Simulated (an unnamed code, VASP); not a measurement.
# BeHg2: VASP beside the unnamed code

Aim: how closely do two programs agree when they are given the same cell, functional and k mesh? The cell is generated by rule, not measured, and may not be a known phase. The cell is taken from a series of runs on this material, whose earlier steps may have relaxed, scaled, displaced or heated it; both programs get it as it stands.

Program: the unnamed code. Level of theory: plane waves, with VASP 6.6.1 beside it; PBEsol. Results are calculated unless marked as measured.

The structure was built from a prototype and need not be the compound's stable phase.

## Step 1: Starting point

It takes space group P6/mmm (No. 191, hexagonal). Conventional cell: a = 4.953 Å, b = 4.953 Å, c = 2.743 Å, α = 90.00°, β = 90.00°, γ = 120.00°. Nearest to Be lie 2 Be at 2.74 Å. Nearest to Hg lie 5 Hg at 2.74 to 2.86 Å. Farther neighbours are not listed.

Structure file:

```xyz
3
Lattice="4.9531 0.0000 0.0000 -2.4765 4.2895 0.0000 0.0000 0.0000 2.7426" Properties=species:S:1:pos:R:3 pbc="T T T"
Be    0.0000    0.0000    0.0000
Hg    0.0000    2.8597    1.3713
Hg    2.4765    1.4298    1.3713
```

## Step 2: VASP: zone-centre phonons, PBEsol

Second derivatives magnify differences that forces hide, and they need a tight electronic threshold.

Lines of VASP's logs that name or quote its potential files are left out.

INCAR reads:

```
SYSTEM = BeHg2
PREC = Accurate
ENCUT = 600
EDIFF = 1E-08
NELM = 120
ISMEAR = 1
SIGMA = 0.2
LREAL = .FALSE.
ALGO = Normal
GGA = PS
NBANDS = 19
LORBIT = 11
LWAVE = .FALSE.
LCHARG = .FALSE.
ISIF = 2
IBRION = 8
LASPH = .TRUE.
GGA_COMPAT = .FALSE.
KPAR = 2
```

POSCAR reads:

```
BeHg2
1.0
    4.9530874352     -0.0000033949      0.0000000000
   -2.4765407775      4.2895012435      0.0000000000
    0.0000000000      0.0000000000      2.7426324271
Be Hg
1 2
Direct
    0.0000000000      0.0000000000      0.0000000000
    0.3333333333      0.6666666667      0.5000000000
    0.6666666667      0.3333333333      0.5000000000
```

KPOINTS reads:

```
Automatic mesh
0
Gamma
12 12 16
0 0 0
```

Potentials, in the order of the species: Be and Hg (PBE family, release 64).

Launch:

```console
mpirun -np 2 vasp_std
```

Numbers of over 12 decimals in the logs are rounded to 6 here.

Log:

```text
[banner, memory and clock lines left out]
running    2 mpi-ranks, on    1 nodes
 distrk:  each k-point on    1 cores,    2 groups
 distr:  one band on    1 cores,    1 groups

 POSCAR found type information on POSCAR BeHg
 POSCAR found :  2 types and       3 ions
|                                                                             |
|               ----> ADVICE to this user running VASP <----                  |
|                                                                             |
|     You enforced a specific xc type in the INCAR file but a different       |
|     [... a line on the potential file left out ...]
|     I HOPE YOU KNOW WHAT YOU ARE DOING!                                     |
|                                                                             |

 LDA part: xc-table for (Slater+PW92), standard interpolation
 POSCAR, INCAR and KPOINTS ok, starting setup
 FFT: planning ... GRIDC
 FFT: planning ... GRID_SOFT
 FFT: planning ... GRID
 WAVECAR not read
 entering main loop
       N       E                     dE             d eps       ncg     rms          rms(c)
DAV:   1     0.199918903905E+03    0.19992E+03   -0.14354E+04  6498   0.146E+03
DAV:   2     0.198173025204E+01   -0.19794E+03   -0.18784E+03  6717   0.340E+02
DAV:   3    -0.361589297420E+01   -0.55976E+01   -0.55609E+01  7650   0.629E+01
DAV:   4    -0.363460675485E+01   -0.18714E-01   -0.18687E-01  7104   0.340E+00
DAV:   5    -0.363464757230E+01   -0.40817E-04   -0.40816E-04  7178   0.166E-01    0.869E+00
DAV:   6    -0.327551043149E+01    0.35914E+00   -0.11793E+00  8053   0.103E+01    0.688E+00
DAV:   7    -0.325993658178E+01    0.15574E-01   -0.63533E-02  6870   0.173E+00    0.338E+00
DAV:   8    -0.325499355925E+01    0.49430E-02   -0.49809E-03  6654   0.816E-01    0.924E-02
DAV:   9    -0.325495104766E+01    0.42512E-04   -0.30122E-04  7247   0.181E-01    0.283E-02
DAV:  10    -0.325495884138E+01   -0.77937E-05   -0.29205E-05  7414   0.425E-02    0.119E-02
DAV:  11    -0.325495974683E+01   -0.90544E-06   -0.35119E-06  7091   0.187E-02    0.534E-03
DAV:  12    -0.325495971899E+01    0.27834E-07   -0.43526E-07  7178   0.522E-03    0.807E-04
DAV:  13    -0.325495973771E+01   -0.18722E-07   -0.28309E-08  5863   0.115E-03    0.543E-04
DAV:  14    -0.325495973116E+01    0.65529E-08   -0.28813E-09  3474   0.525E-04
   1 F= -.32549597E+01 E0= -.32550155E+01  d E =0.167363E-03
 Linear response reoptimize wavefunctions to high precision
DAV:   1    -0.325495972788E+01    0.32837E-08   -0.10548E-10  3585   0.756E-05
DAV:   2    -0.325495972787E+01    0.31832E-11   -0.58732E-12  3375   0.193E-05
 Linear response DOF=           4
 Linear response progress:
  Degree of freedom:   1/  4
       N       E                     dE             d eps       ncg     rms          rms(c)
RMM:   1    -0.682119935571E-02   -0.68212E-02    0.36608E-03 33273   0.329E-01
RMM:   2    -0.654841816273E-02    0.27278E-03   -0.16089E-04 22331   0.763E-02    0.377E-02
RMM:   3    -0.653524795787E-02    0.13170E-04   -0.10015E-05 23017   0.174E-02    0.214E-02
RMM:   4    -0.652476616354E-02    0.10482E-04   -0.53921E-06 23149   0.131E-02    0.448E-03
RMM:   5    -0.651491703710E-02    0.98491E-05   -0.36404E-07 23220   0.380E-03    0.393E-04
RMM:   6    -0.651403007159E-02    0.88697E-06   -0.15626E-09 23628   0.265E-04    0.132E-04
RMM:   7    -0.651381054067E-02    0.21953E-06   -0.40336E-10 23694   0.120E-04    0.241E-05
RMM:   8    -0.651383471769E-02   -0.24177E-07   -0.94073E-11 23937   0.174E-05    0.384E-06
RMM:   9    -0.651384888785E-02   -0.14170E-07    0.14211E-10 19863   0.428E-06    0.833E-07
RMM:  10    -0.651384884803E-02    0.39827E-10    0.55663E-11  8987   0.113E-06    0.319E-07
 first order change of Fermi-energy   0.16898E-03
 force on displaced ion       1 direction 1 :   0.446  -0.000   0.000
 Linear response progress:
  Degree of freedom:   2/  4
       N       E                     dE             d eps       ncg     rms          rms(c)
RMM:   1    -0.433370733631E-02   -0.43337E-02   -0.24494E-03 10031   0.228E-01
RMM:   2    -0.433666278254E-02   -0.29554E-05   -0.53009E-05  9896   0.394E-02    0.257E-02
RMM:   3    -0.426883427492E-02    0.67829E-04   -0.28158E-06 10066   0.105E-02    0.152E-02
RMM:   4    -0.420120373609E-02    0.67631E-04   -0.44837E-06  9931   0.129E-02    0.162E-03
RMM:   5    -0.419918196979E-02    0.20218E-05   -0.98713E-08 10245   0.211E-03    0.333E-04
RMM:   6    -0.419890597987E-02    0.27599E-06   -0.12510E-09 10254   0.286E-04    0.103E-04
RMM:   7    -0.419891116789E-02   -0.51880E-08   -0.28240E-10 10350   0.109E-04    0.106E-05
 first order change of Fermi-energy  -0.36356E-04
 force on displaced ion       1 direction 3 :  -0.000  -0.000   0.266
 Linear response progress:
  Degree of freedom:   3/  4
       N       E                     dE             d eps       ncg     rms          rms(c)
RMM:   1    -0.390499663718E+00   -0.39050E+00   -0.15867E-01 39801   0.279E+00
RMM:   2    -0.387978626131E+00    0.25210E-02   -0.11059E-03 38051   0.286E-01    0.880E-02
RMM:   3    -0.387455999416E+00    0.52263E-03   -0.12357E-04 39384   0.635E-02    0.536E-02
RMM:   4    -0.387129640676E+00    0.32636E-03   -0.51223E-05 41165   0.413E-02    0.198E-02
RMM:   5    -0.387072868031E+00    0.56773E-04   -0.21222E-06 41733   0.797E-03    0.106E-03
RMM:   6    -0.387059586471E+00    0.13282E-04   -0.96673E-08 42649   0.197E-03    0.656E-04
RMM:   7    -0.387056820712E+00    0.27658E-05   -0.17540E-08 41473   0.710E-04    0.957E-05
RMM:   8    -0.387055518282E+00    0.13024E-05    0.27323E-08 43219   0.122E-04    0.306E-05
RMM:   9    -0.387055151469E+00    0.36681E-06   -0.90824E-10 43310   0.316E-05    0.109E-05
RMM:  10    -0.387055077681E+00    0.73788E-07   -0.56056E-10 43382   0.163E-05    0.708E-07
RMM:  11    -0.387055079464E+00   -0.17833E-08   -0.26393E-09 28281   0.594E-06    0.313E-07
 first order change of Fermi-energy   0.10017E-04
 force on displaced ion       2 direction 1 :  -4.230  -0.000   0.000
 Linear response progress:
  Degree of freedom:   4/  4
       N       E                     dE             d eps       ncg     rms          rms(c)
RMM:   1    -0.351739428835E+00   -0.35174E+00   -0.14109E-01 14946   0.265E+00
RMM:   2    -0.350883824268E+00    0.85560E-03   -0.79168E-04 14542   0.241E-01    0.521E-02
RMM:   3    -0.350208135900E+00    0.67569E-03   -0.53452E-05 14685   0.462E-02    0.274E-02
RMM:   4    -0.349542439812E+00    0.66570E-03   -0.54685E-05 14930   0.451E-02    0.628E-03
RMM:   5    -0.349441952223E+00    0.10049E-03   -0.99067E-07 15350   0.667E-03    0.118E-03
RMM:   6    -0.349435211154E+00    0.67411E-05   -0.11288E-07 15340   0.204E-03    0.152E-04
RMM:   7    -0.349433691285E+00    0.15199E-05   -0.47375E-09 16239   0.257E-04    0.210E-05
RMM:   8    -0.349433390315E+00    0.30097E-06   -0.57804E-09 16272   0.301E-05    0.694E-06
RMM:   9    -0.349433456044E+00   -0.65729E-07   -0.25779E-09 16240   0.153E-05    0.112E-06
RMM:  10    -0.349433453169E+00    0.28749E-08   -0.68019E-10  9111   0.651E-06    0.507E-07
 first order change of Fermi-energy   0.99879E-04
 force on displaced ion       2 direction 3 :  -0.000   0.000   0.297
 Linear response finished
```

Hardware: 2 MPI ranks of Intel Xeon Platinum 8375C at 2.90GHz (Ice Lake), shared host.

OUTCAR, selected parts (step 2):

```text
ion  position               nearest neighbor table
   1  0.000  0.000  0.000-
   2  0.333  0.667  0.500-   3 2.86   3 2.86   3 2.86
   3  0.667  0.333  0.500-   2 2.86   2 2.86   2 2.86

  LATTYP: Found a hexagonal cell.
 ALAT       =     4.9530874352
 C/A-ratio  =     0.5537217873

 Subroutine GETGRP returns: Found 24 space group operations
 (whereof 24 operations were pure point group operations)

The static configuration has the point symmetry D_6h.

 Found    171 irreducible k-points:

   k-points           NKPTS =    171   k-points in BZ     NKDIM =    171   number of bands    NBANDS=     19

   dimension x,y,z NGX =    40 NGY =   40 NGZ =   24
   dimension x,y,z NGXF=    80 NGYF=   80 NGZF=   48

   ENCUT  =  600.0 eV  44.10 Ry    6.64 a.u.   9.89  9.89  5.48*2*pi/ulx,y,z

   NELECT =      26.0000    total number of electrons

 k-points in reciprocal lattice and weights: Automatic mesh
   0.00000000  0.00000000  0.00000000       0.000
   0.08333333  0.00000000  0.00000000       0.003
   0.16666667 -0.00000000  0.00000000       0.003
   0.25000000 -0.00000000  0.00000000       0.003
   0.33333333  0.00000000  0.00000000       0.003
   0.41666667  0.00000000  0.00000000       0.003
   0.50000000 -0.00000000  0.00000000       0.001
   0.08333333  0.08333333  0.00000000       0.003
   0.16666667  0.08333333  0.00000000       0.005
[...]
0.33333333  0.25000000  0.50000000       0.005
   0.33333333  0.33333333  0.50000000       0.001

 average (electrostatic) potential at core
       1 -38.0644       2 -40.2446       3 -40.2446

  Total        0.1771019      0.1771019      0.3790376      0.0000000     -0.0000000      0.0000000
  in kB        4.8694910      4.8694910     10.4217969      0.0000000     -0.0000000      0.0000000
  external PRESSURE =       6.7202596 kB  Pullay stress =       0.0000000 kB

  energy-cutoff  :      600.00
  volume of cell :       58.27
      direct lattice vectors                 reciprocal lattice vectors
     4.953087435 -0.000003395  0.000000000     0.201894356  0.116563576  0.000000000
    -2.476540777  4.289501244  0.000000000     0.000000160  0.233127429  0.000000000
     0.000000000  0.000000000  2.742632427     0.000000000  0.000000000  0.364613205

 POSITION                                       TOTAL-FORCE (eV/Angst)
 -----------------------------------------------------------------------------------
      0.00000      0.00000      0.00000        -0.000000     -0.000000     -0.000000
      0.00000      2.85967      1.37132        -0.000000     -0.000000      0.000000
      2.47654      1.42983      1.37132         0.000000      0.000000     -0.000000
 -----------------------------------------------------------------------------------
    total drift:                               -0.000000     -0.000000      0.000000

 Eigenvectors and eigenvalues of the dynamical matrix
 ----------------------------------------------------

   1 f  =    3.252130 THz    20.433735 2PiTHz  108.479380 cm-1    13.449723 meV
             X         Y         Z           dx          dy          dz
      0.000000  0.000000  0.000000     0.000000    0.000000    0.000000
      0.000002  2.859666  1.371316    -0.489255   -0.510519   -0.000000
      2.476545  1.429831  1.371316     0.489255    0.510519   -0.000000

   2 f  =    3.252130 THz    20.433735 2PiTHz  108.479380 cm-1    13.449723 meV
             X         Y         Z           dx          dy          dz
      0.000000  0.000000  0.000000     0.000000    0.000000   -0.000000
      0.000002  2.859666  1.371316    -0.510519    0.489255   -0.000000
      2.476545  1.429831  1.371316     0.510519   -0.489255    0.000000

   3 f  =    0.003865 THz     0.024284 2PiTHz    0.128921 cm-1     0.015984 meV
             X         Y         Z           dx          dy          dz
      0.000000  0.000000  0.000000    -0.084048   -0.120778   -0.000000
      0.000002  2.859666  1.371316    -0.399502   -0.574084   -0.000000
      2.476545  1.429831  1.371316    -0.399502   -0.574084   -0.000000

   4 f  =    0.003865 THz     0.024284 2PiTHz    0.128921 cm-1     0.015984 meV
             X         Y         Z           dx          dy          dz
      0.000000  0.000000  0.000000    -0.120778    0.084048   -0.000000
      0.000002  2.859666  1.371316    -0.574084    0.399502   -0.000000
      2.476545  1.429831  1.371316    -0.574084    0.399502   -0.000000

   5 f  =    0.002649 THz     0.016646 2PiTHz    0.088370 cm-1     0.010956 meV
             X         Y         Z           dx          dy          dz
      0.000000  0.000000  0.000000    -0.000000    0.000000    0.147266
      0.000002  2.859666  1.371316    -0.000000    0.000000    0.699397
      2.476545  1.429831  1.371316    -0.000000    0.000000    0.699397

   6 f/i=    0.751190 THz     4.719866 2PiTHz   25.057004 cm-1     3.106671 meV
             X         Y         Z           dx          dy          dz
      0.000000  0.000000  0.000000     0.000000    0.000000   -0.000000
      0.000002  2.859666  1.371316     0.000000    0.000000   -0.707107
      2.476545  1.429831  1.371316     0.000000    0.000000    0.707107

   7 f/i=    2.714489 THz    17.055635 2PiTHz   90.545596 cm-1    11.226218 meV
             X         Y         Z           dx          dy          dz
      0.000000  0.000000  0.000000    -0.000000   -0.000000   -0.989097
      0.000002  2.859666  1.371316    -0.000000   -0.000000    0.104133
      2.476545  1.429831  1.371316    -0.000000   -0.000000    0.104133

   8 f/i=    3.515304 THz    22.087304 2PiTHz  117.257908 cm-1    14.538121 meV
             X         Y         Z           dx          dy          dz
      0.000000  0.000000  0.000000    -0.714093    0.684412   -0.000000
      0.000002  2.859666  1.371316     0.075117   -0.071994   -0.000000
      2.476545  1.429831  1.371316     0.075117   -0.071994   -0.000000

   9 f/i=    3.515304 THz    22.087304 2PiTHz  117.257908 cm-1    14.538121 meV
             X         Y         Z           dx          dy          dz
      0.000000  0.000000  0.000000     0.684412    0.714093   -0.000000
      0.000002  2.859666  1.371316    -0.071994   -0.075117    0.000000
      2.476545  1.429831  1.371316    -0.071994   -0.075117   -0.000000

 ELASTIC MODULI CONTR FROM IONIC RELAXATION (kBar)
 Direction    XX          YY          ZZ          XY          YZ          ZX
 --------------------------------------------------------------------------------
 XX        -351.6616    351.6616     -0.0000     -0.0000      0.0000      0.0000
 YY         351.6616   -351.6616      0.0000     -0.0000      0.0000     -0.0000
 ZZ          -0.0000      0.0000     -0.0000     -0.0000      0.0000      0.0000
 XY          -0.0000     -0.0000     -0.0000   -351.6616      0.0000     -0.0000
 YZ           0.0000      0.0000      0.0000      0.0000      0.0000      0.0000
 ZX           0.0000     -0.0000      0.0000     -0.0000      0.0000     -0.0000
 --------------------------------------------------------------------------------
```

(Part 1 of 2 ends here.)

[Lines on the potential files, build, host, timing and source positions are cut from VASP's logs without a mark.]

[Logs are printed without paths, hosts, clocks, repeated set-up lines and the standing remarks that a program may print on its own settings, such as how far it seeks lower states.]

[Hosts, paths, dates, database ids (printed as entryN), source tags and the programs' standing remarks are cut or masked in the printed files.]

[VASP runs that did not converge can be left out without a line of their own.]
